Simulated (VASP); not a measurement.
All values below come from exact exchange on PBE orbitals, VASP's PBE PAW potentials (set 64) (plane waves; VASP).

The input files of a VASP run:

KPOINTS:
```
Automatic
0
Gamma
4 4 4
0 0 0
```

**INCAR**
```
AEXX=1.0
AGGAC=0.0
ALDAC=0.0
ALGO=Eigenval
EDIFF=1E-8
ENCUT=500
GGA=PE
ISMEAR=0
ISYM=3
LASPH=.TRUE.
LCHARG=.FALSE.
LHFCALC=.TRUE.
LREAL=.FALSE.
LWAVE=.FALSE.
NELM=1
PREC=Normal
PRECFOCK=Normal
SIGMA=0.01
SYSTEM=SiC
```

**POSCAR**
```
SiC
1
    0.0000000000     2.1505370000     2.1505370000
    2.1505370000     0.0000000000     2.1505370000
    2.1505370000     2.1505370000     0.0000000000
Si C
1 1
Direct
  0.0000000000   0.0000000000   0.0000000000
  0.2500000000   0.2500000000   0.2500000000
```

POTCAR, in this order: Si_GW C_GW_new (PBE.64 set). Program: vasp_std. Read from the step before: WAVECAR.

Output

**OUTCAR**
```
 ion  position               nearest neighbor table
   1  0.000  0.000  0.000-   2 1.86   2 1.86   2 1.86   2 1.86
   2  0.250  0.250  0.250-   1 1.86   1 1.86   1 1.86   1 1.86
  LATTYP: Found a face centered cubic cell.
 ALAT       =     4.3010740000
 Subroutine PRICEL returns:
 Original cell was already a primitive cell.
 Subroutine GETGRP returns: Found 24 space group operations
The static configuration has the point symmetry T_d .
The dynamic configuration has the point symmetry T_d .
 Subroutine INISYM returns: Found 24 space group operations
 Subroutine IBZKPT returns following result:
 Found      8 irreducible k-points:

 Following reciprocal coordinates:
            Coordinates               Weight
  0.000000  0.000000  0.000000      1.000000
  0.250000  0.000000  0.000000      8.000000
  0.500000  0.000000  0.000000      4.000000
  0.250000  0.250000  0.000000      6.000000
  0.500000  0.250000  0.000000     24.000000
 -0.250000  0.250000  0.000000     12.000000
  0.500000  0.500000  0.000000      3.000000
 -0.250000  0.500000  0.250000      6.000000
 Subroutine IBZKPT_HF returns following result:
   k-points           NKPTS =      8   k-points in BZ     NKDIM =     64   number of bands    NBANDS=      8
   number of dos      NEDOS =    301   number of ions     NIONS =      2
   total plane-waves  NPLWV =   5832
   dimension x,y,z NGX =    18 NGY =   18 NGZ =   18
   dimension x,y,z NGXF=    36 NGYF=   36 NGZF=   36
   ions per type =               1   1
   PREC   = normal    normal or accurate (medium, high low for compatibility)
   ISTART =      1    job   : 0-new  1-cont  2-samecut
   ICHARG =      0    charge: 1-file 2-atom 10-const
   ISPIN  =      1    spin polarized calculation?
   LNONCOLLINEAR =      F non collinear calculations
   LSORBIT =      F    spin-orbit coupling
   INIWAV =      1    electr: 0-lowe 1-rand  2-diag
   ENCUT  =  500.0 eV  36.75 Ry    6.06 a.u.   5.55  5.55  5.55*2*pi/ulx,y,z
   NELM   =      1;   NELMIN=  2; NELMDL=  0     # of ELM steps
...
```

File OSZICAR:
```
       N       E                     dE             d eps       ncg     rms          rms(c)
EIG:   1    -0.251417718951E+02   -0.25142E+02    0.00000E+00     0   0.000E+00
   1 F= -.25141772E+02 E0= -.25141772E+02  d E =-.562685E-14
```

**OUTCAR**
```
------------------------ aborting loop because EDIFF is reached ----------------------------------------
  volume of cell :       19.89
      direct lattice vectors                 reciprocal lattice vectors
     0.000000000  2.150537000  2.150537000    -0.232500069  0.232500069  0.232500069
     2.150537000  0.000000000  2.150537000     0.232500069 -0.232500069  0.232500069
     2.150537000  2.150537000  0.000000000     0.232500069  0.232500069 -0.232500069
  FREE ENERGIE OF THE ION-ELECTRON SYSTEM (eV)
  ---------------------------------------------------
  free  energy   TOTEN  =       -25.1417718951 eV

  energy  without entropy=      -25.1417718951  energy(sigma->0) =      -25.14177190

  exchange ACFDT corr.  =        -0.00000000  see jH, gK, PRB 81, 115126
```
(Selected blocks of OUTCAR.)

OUTCAR:
```
 val. band max:        6.2140613820   @ k =   0.0000   0.0000   0.0000

 cond. band min:      14.7803916888   @ k =   0.5000   0.5000   0.0000


 Fermi energy:         9.1485763943

 k-point     1 :       0.0000    0.0000    0.0000
  band No.  band energies     occupation
      1     -15.6949      2.00000
      2       6.2140      2.00000
      3       6.2141      2.00000
      4       6.2141      2.00000
      5      21.8367      0.00000
      6      22.5517      0.00000
      7      22.5517      0.00000
      8      22.5517      0.00000

 k-point     2 :       0.2500    0.0000    0.0000
  band No.  band energies     occupation
      1     -14.0507      2.00000
      2       0.3675      2.00000
      3       5.4172      2.00000
      4       5.4172      2.00000
      5      21.1362      0.00000
      6      23.3065      0.00000
      7      23.3065      0.00000
      8      25.6273      0.00000

 k-point     3 :       0.5000    0.0000    0.0000
  band No.  band energies     occupation
      1     -10.8888      2.00000
      2      -5.6165      2.00000
      3       4.7709      2.00000
      4       4.7709      2.00000
      5      20.4676      0.00000
      6      22.2518      0.00000
      7      22.2518      0.00000
      8      26.2575      0.00000

 k-point     4 :       0.2500    0.2500    0.0000
  band No.  band energies     occupation
      1     -13.4941      2.00000
      2       1.6923      2.00000
      3       3.5862      2.00000
      4       3.5862      2.00000
      5      18.3625      0.00000
      6      21.1339      0.00000
      7      27.0111      0.00000
      8      27.0111      0.00000

 k-point     5 :       0.5000    0.2500    0.0000
  band No.  band energies     occupation
      1     -10.3188      2.00000
      2      -3.5386      2.00000
      3       0.9659      2.00000
      4       3.0535      2.00000
      5      17.8335      0.00000
      6      23.2587      0.00000
      7      26.6760      0.00000
...
```

This step gives the energy with exact exchange only; it holds no correlation energy.

The compound is SiC in the zinc blende structure. This cell is one point of a volume scan, at 0.96 of the reference volume. The k-mesh is coarse (spacing up to 0.63 per Å, 2π included), so the numbers may not be converged in it.
